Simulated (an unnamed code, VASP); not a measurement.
# Al2O3 (amorphous Al2O3): VASP beside the unnamed code, part 2 of 2

Aim: how closely do two programs agree when they are given the same cell, functional and k mesh? Of the first pair: The structure shown is the start of the unnamed-code relaxation below; VASP solves that cell, so the two are compared at the walk's first step.

VASP 6.6.1 and the unnamed code.

So far: The structure; the unnamed code: relaxation, RPBE; VASP: single point, RPBE, start cell, pair 1.

### Step 3. VASP: single point, RPBE, start cell, pair 1 (continued)

Level of this step: RPBE; plane waves and PAW (Al, O) (VASP).

Numbers of over 12 decimals in the logs are rounded to 6 here.

Parts of OUTCAR (step 3):

```text
  FREE ENERGIE OF THE ION-ELECTRON SYSTEM (eV)
  ---------------------------------------------------
  free  energy   TOTEN  =     -1080.6946377181 eV

  energy  without entropy=    -1080.6946377181  energy(sigma->0) =    -1080.69463772
```

The run ends at a pressure of 6.80 GPa, with forces up to 1.6 eV/Å.

### Step 4. Differences

Known differences besides the potentials themselves: fixed occupations in the unnamed code, narrow Gaussian smearing in VASP; the cutoff is 420 eV in the unnamed code and 520 eV in VASP (PREC = Accurate, projectors in real space); the unnamed code makes its cores anew for this functional, VASP keeps those of its PBE data sets. Total energies have different zeros and are not compared.

Forces on 10 of the 155 atoms, those with the largest forces and the largest differences (eV/Å; atoms numbered as in POSCAR):

```tsv
atom	unnamed code x, y, z	VASP x, y, z
Al39	-0.030, 0.279, 0.790	-0.026, 0.266, 0.762
Al62	0.958, -0.468, -0.374	0.938, -0.443, -0.366
O79	0.817, -1.110, 0.832	0.814, -1.098, 0.820
O106	-0.858, -1.360, 0.173	-0.854, -1.356, 0.160
O108	0.956, 0.254, -0.316	0.939, 0.248, -0.293
O119	1.308, 0.143, -0.644	1.299, 0.142, -0.635
O123	0.688, 0.786, 0.894	0.685, 0.773, 0.882
O129	-0.241, -0.896, -1.065	-0.251, -0.897, -1.068
O141	1.542, -0.337, 0.261	1.554, -0.328, 0.249
O144	-0.231, -1.175, -0.676	-0.225, -1.188, -0.664
```

The forces differ by 9.4 meV/Å r.m.s., which is 2.2 % of the r.m.s. force of 0.437 eV/Å (both taken over all components).

### Step 5. The unnamed code: relaxation, RPBE

This run makes the geometry at which the two programs are then compared.

The structure compared here is the end of the unnamed-code relaxation.

This is the run of step 2 again, met here at its other cell.

### Step 6. VASP: single point, RPBE, relaxed atoms in a fixed cell, pair 2

The same cell, functional and mesh now go to VASP, with its own data sets.

Input file INCAR:

```
SYSTEM = Al2O3
PREC = Accurate
ENCUT = 520
EDIFF = 1E-06
NELM = 120
ISMEAR = 0
SIGMA = 0.01
LREAL = Auto
ALGO = Normal
GGA = RP
NBANDS = 480
LORBIT = 11
LWAVE = .FALSE.
LCHARG = .FALSE.
ISIF = 2
LASPH = .TRUE.
GGA_COMPAT = .FALSE.
EFERMI = MIDGAP
```

Input file POSCAR:

```
Al2O3
1.0
   12.0510000000      0.0000000000      0.0000000000
    0.0000000000     12.0510000000      0.0000000000
    0.0000000000      0.0000000000     12.0510000000
Al O
62 93
Direct
    0.3593300000      0.7518600000      0.5758100000
    0.8152300000      0.8519400000      0.5228300000
    0.4454300000      0.1445000000      0.7099300000
    0.7995900000      0.2952300000      0.6258600000
    0.9704700000      0.6678600000      0.4131000000
    0.5473500000      0.5514700000      0.9236600000
    0.6616600000      0.3831500000      0.4762500000
    0.8448600000      0.9293900000      0.0513000000
    0.2027100000      0.1095900000      0.8202500000
    0.7910700000      0.8651500000      0.7960300000
    0.7978300000      0.2990500000      0.9118300000
    0.1632400000      0.5193300000      0.9378500000
    0.2774000000      0.4975500000      0.5630600000
    0.3141600000      0.8927300000      0.1663700000
    0.1544600000      0.3886400000      0.3794600000
    0.7702100000      0.8636300000      0.2899000000
    0.4147200000      0.7518300000      0.8216300000
    0.4149800000      0.3608200000      0.3651400000
    0.3704500000      0.6618300000      0.0614300000
    0.6003700000      0.9018700000      0.9156200000
    0.2605200000      0.3671700000      0.7757400000
    0.5426100000      0.9392200000      0.1711600000
    0.9712700000      0.7424000000      0.6745500000
    0.8479100000      0.0891500000      0.8568400000
    0.4051700000      0.6013500000      0.3515200000
    0.0535300000      0.1696800000      0.4449600000
    0.0083700000      0.4810400000      0.5846300000
    0.4011400000      0.0162400000      0.9341400000
    0.2254400000      0.8303000000      0.9260100000
    0.6647500000      0.6490700000      0.4431800000
[... 119 atom lines left out ...]
    0.5384400000      0.6756300000      0.3709200000
    0.2547200000      0.5675300000      0.0488500000
    0.5387300000      0.3109500000      0.4409100000
    0.3788900000      0.4985500000      0.4568400000
    0.4954800000      0.8450000000      0.5205200000
    0.5243900000      0.0248600000      0.6631200000
```

Input file KPOINTS:

```
Automatic mesh
0
Gamma
1 1 1
0 0 0
```

The projector-augmented-wave data sets are Al and O (PBE family, release 64).

Launch:

```console
$ export OMP_NUM_THREADS=3
$ mpirun -np 1 vasp_gam
```

What it wrote:

```text
[banner, memory and clock lines left out]
running    1 mpi-ranks, on    1 nodes
[...]
Offloading initialized ...    1 GPUs detected
[...]
[... a notice as in an earlier step ...]

 LDA part: xc-table for (Slater+PW92), standard interpolation
 POSCAR, INCAR and KPOINTS ok, starting setup
[...]
entering main loop
       N       E                     dE             d eps       ncg     rms          rms(c)
DAV:   1     0.640597849043E+04    0.64060E+04   -0.43496E+05   976   0.153E+03
DAV:   2    -0.667187664708E+03   -0.70732E+04   -0.68386E+04  1176   0.362E+02
DAV:   3    -0.123431106608E+04   -0.56712E+03   -0.56301E+03  1136   0.107E+02
DAV:   4    -0.124488321711E+04   -0.10572E+02   -0.10526E+02  1144   0.161E+01
[...]
DAV:  16    -0.108478605831E+04   -0.97062E-05   -0.14902E-04  1080   0.269E-02    0.178E-02
DAV:  17    -0.108478605769E+04    0.61924E-06   -0.60857E-05  1144   0.158E-02    0.729E-03
DAV:  18    -0.108478605804E+04   -0.34367E-06   -0.63991E-06  1096   0.460E-03
   1 F= -.10847861E+04 E0= -.10847861E+04  d E =0.000000E+00
```

OUTCAR, selected parts (step 6):

```text
  FREE ENERGIE OF THE ION-ELECTRON SYSTEM (eV)
  ---------------------------------------------------
  free  energy   TOTEN  =     -1084.7860580385 eV

  energy  without entropy=    -1084.7860580385  energy(sigma->0) =    -1084.78605804
```

The run ends at a pressure of 2.22 GPa, with forces up to 0.043 eV/Å.

### Step 7. Side by side

Both answers:

```tsv
quantity	unnamed code	VASP	difference
gap on the k mesh (eV)	3.720	3.711	+0.010
```

The largest component of a force difference here is 31 meV/Å. A gap on the mesh is an upper bound, since the band edges may lie between its points.

### Step 8. Summary of results

```yaml
r_m_s_force_difference_single_point_rpbe_start_cell_pair_1: 2.2 % of the r.m.s. force
difference_in_gap_on_the_k_mesh_single_point_rpbe_relaxed_atoms_in_a_fixed_cell_pair_2: 0.0097 eV
r_m_s_force_difference_single_point_rpbe_relaxed_atoms_in_a_fixed_cell_pair_2: 10.0 meV/Å
```

What this shows: The r.m.s. force difference is 10.0 meV/Å (single point, RPBE, relaxed atoms in a fixed cell, pair 2), within the 12 meV/Å picked in this series as the mark of a large difference. Such differences can come from data sets, numerical settings and the points named under the comparisons, not from the functional's error against experiment.

[Lines on the potential files, build, host, timing and source positions are cut from VASP's logs without a mark.]

[Logs are printed without paths, hosts, clocks, repeated set-up lines and the standing remarks that a program may print on its own settings, such as how far it seeks lower states.]

[Hosts, paths, dates, database ids (printed as entryN), source tags and the programs' standing remarks are cut or masked in the printed files.]

[VASP runs that did not converge can be left out without a line of their own.]
